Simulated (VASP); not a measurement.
Output of a VASP run:

### OSZICAR
```
...
DAV:   3    -0.234790405211E+02    0.72707E-03   -0.14582E-02  1216   0.805E-01    0.980E-02
DAV:   4    -0.234786963962E+02    0.34412E-03   -0.19616E-03  1064   0.262E-01    0.202E-02
DAV:   5    -0.234787128347E+02   -0.16439E-04   -0.13636E-04   760   0.729E-02    0.106E-02
DAV:   6    -0.234787153163E+02   -0.24815E-05   -0.17554E-05   608   0.464E-02
   2 F= -.23478715E+02 E0= -.23478673E+02  d E =-.528887E-02
       N       E                     dE             d eps       ncg     rms          rms(c)
DAV:   1    -0.234717204170E+02    0.69924E-02   -0.44440E+00   952   0.430E+01    0.271E-01
DAV:   2    -0.234860671003E+02   -0.14347E-01   -0.16105E-01  1024   0.353E+00    0.302E-01
DAV:   3    -0.234842490901E+02    0.18180E-02   -0.37226E-02  1184   0.132E+00    0.161E-01
DAV:   4    -0.234833561267E+02    0.89296E-03   -0.53922E-03  1168   0.445E-01    0.339E-02
DAV:   5    -0.234833834590E+02   -0.27332E-04   -0.31153E-04   776   0.123E-01    0.168E-02
DAV:   6    -0.234833899634E+02   -0.65045E-05   -0.38943E-05   704   0.664E-02
   3 F= -.23483390E+02 E0= -.23483299E+02  d E =-.996352E-02
       N       E                     dE             d eps       ncg     rms          rms(c)
DAV:   1    -0.234812733528E+02    0.21101E-02   -0.10316E+00   960   0.207E+01    0.128E-01
DAV:   2    -0.234844393947E+02   -0.31660E-02   -0.36206E-02   992   0.166E+00    0.131E-01
DAV:   3    -0.234842222237E+02    0.21717E-03   -0.77452E-03  1216   0.610E-01    0.827E-02
DAV:   4    -0.234839645298E+02    0.25769E-03   -0.13694E-03  1014   0.222E-01    0.174E-02
DAV:   5    -0.234839738259E+02   -0.92961E-05   -0.74570E-05   760   0.634E-02
   4 F= -.23483974E+02 E0= -.23483858E+02  d E =-.105474E-01
       N       E                     dE             d eps       ncg     rms          rms(c)
DAV:   1    -0.234839484501E+02    0.16080E-04   -0.77315E-03   990   0.180E+00    0.111E-02
DAV:   2    -0.234839733379E+02   -0.24888E-04   -0.27664E-04   996   0.144E-01    0.118E-02
DAV:   3    -0.234839710644E+02    0.22735E-05   -0.51511E-05   712   0.511E-02    0.615E-03
DAV:   4    -0.234839695029E+02    0.15615E-05   -0.78193E-06   466   0.344E-02
   5 F= -.23483970E+02 E0= -.23483856E+02  d E =-.105431E-01
       N       E                     dE             d eps       ncg     rms          rms(c)
DAV:   1    -0.234839134156E+02    0.57649E-04   -0.14528E-01   966   0.758E+00    0.433E-02
DAV:   2    -0.234846435039E+02   -0.73009E-03   -0.64829E-03   988   0.632E-01    0.977E-02
DAV:   3    -0.234843189261E+02    0.32458E-03   -0.21918E-03  1190   0.285E-01    0.211E-02
DAV:   4    -0.234843160082E+02    0.29178E-05   -0.92167E-05   718   0.814E-02
   6 F= -.23484316E+02 E0= -.23484224E+02  d E =-.346505E-03
       N       E                     dE             d eps       ncg     rms          rms(c)
DAV:   1    -0.234815231248E+02    0.27958E-02   -0.13090E+00   952   0.227E+01    0.131E-01
DAV:   2    -0.234880731586E+02   -0.65500E-02   -0.58122E-02   974   0.196E+00    0.301E-01
DAV:   3    -0.234852021076E+02    0.28711E-02   -0.19173E-02  1198   0.842E-01    0.638E-02
DAV:   4    -0.234851461113E+02    0.55996E-04   -0.87018E-04  1100   0.238E-01    0.287E-02
DAV:   5    -0.234851561546E+02   -0.10043E-04   -0.15844E-04   784   0.638E-02    0.187E-02
DAV:   6    -0.234851534615E+02    0.26931E-05   -0.19442E-05   636   0.565E-02
   7 F= -.23485153E+02 E0= -.23485111E+02  d E =-.118396E-02
```

OUTCAR:
```
------------------------ aborting loop because EDIFF is reached ----------------------------------------
  FORCE on cell =-STRESS in cart. coord.  units (eV):
  Direction    XX          YY          ZZ          XY          YZ          ZX
  --------------------------------------------------------------------------------------
  Total       -0.7659460     -0.7659460     -0.3392818      0.0000000      0.0000000      0.0000000
  in kB       -5.1492424     -5.1492421     -2.2808974      0.0000000      0.0000000      0.0000000
  external PRESSURE =      -4.1931273 kB  Pullay stress =       0.0000000 kB
  volume of cell :      238.32
      direct lattice vectors                 reciprocal lattice vectors
     3.317540543  0.000000000  0.000000000     0.301428117  0.174029610  0.000000000
    -1.658770272  2.873074302  0.000000000     0.000000000  0.348059220  0.000000000
     0.000000000  0.000000000 25.003586934     0.000000000  0.000000000  0.039994262
 POSITION                                       TOTAL-FORCE (eV/Angst)
 -----------------------------------------------------------------------------------
      1.65877      0.95769     11.18605        -0.000000     -0.000000      0.007752
     -0.00000      1.91538      8.66957        -0.000000      0.000000      0.023553
      1.65877      0.95769     16.33402         0.000000     -0.000000     -0.023553
     -0.00000      1.91538     13.81753        -0.000000      0.000000     -0.007752
 -----------------------------------------------------------------------------------
    total drift:                                0.000000      0.000000     -0.000000
  FREE ENERGIE OF THE ION-ELECTRON SYSTEM (eV)
  ---------------------------------------------------
  free  energy   TOTEN  =       -23.4851534615 eV

  energy  without entropy=      -23.4850247488  energy(sigma->0) =      -23.48511056

 reached required accuracy - stopping structural energy minimisation
```
(Selected blocks of OUTCAR.)

File POSCAR:
```
Sc(001) slab
1
    3.3175405433     0.0000000000     0.0000000000
   -1.6587702717     2.8730743019     0.0000000000
    0.0000000000     0.0000000000    25.0035869337
Sc
4
Direct
  0.6666670000   0.3333330000   0.4484140000
  0.3333330000   0.6666670000   0.3452430000
  0.6666670000   0.3333330000   0.6547570000
  0.3333330000   0.6666670000   0.5515860000
```

Q: Write an INCAR and KPOINTS that could have produced this output.

A: One answer among several that fit: the input of the run itself, PBE GGA, plane waves, VASP's PBE PAW potentials (set 64).

INCAR:
```
# general
SYSTEM   =  Sc(001) slab
PREC     =  Normal
ENCUT    =  400
LREAL    =  .FALSE.
LASPH    =  .TRUE.

# electronic loop
EDIFF    =  1E-5
NELM     =  100
NELMIN   =  4
ALGO     =  Normal
LMAXMIX  =  4

# smearing
ISMEAR   =  1
SIGMA    =  0.1

# functional
GGA      =  PE

# ions
IBRION   =  2
NSW      =  50
ISIF     =  2
EDIFFG   =  -0.03

# output
LWAVE    =  .TRUE.
LCHARG   =  .FALSE.

# other
LDIPOL   =  .TRUE.
IDIPOL   =  3
DIPOL    =  0.5 0.5 0.5
```

File KPOINTS:
```
Automatic
0
gamma
 10 10 1
0 0 0
```

POTCAR, in this order: Sc_sv (PBE.64 set). Program: vasp_std.

The cell is a thin slab with vacuum, built from Sc (hcp): (001) face.
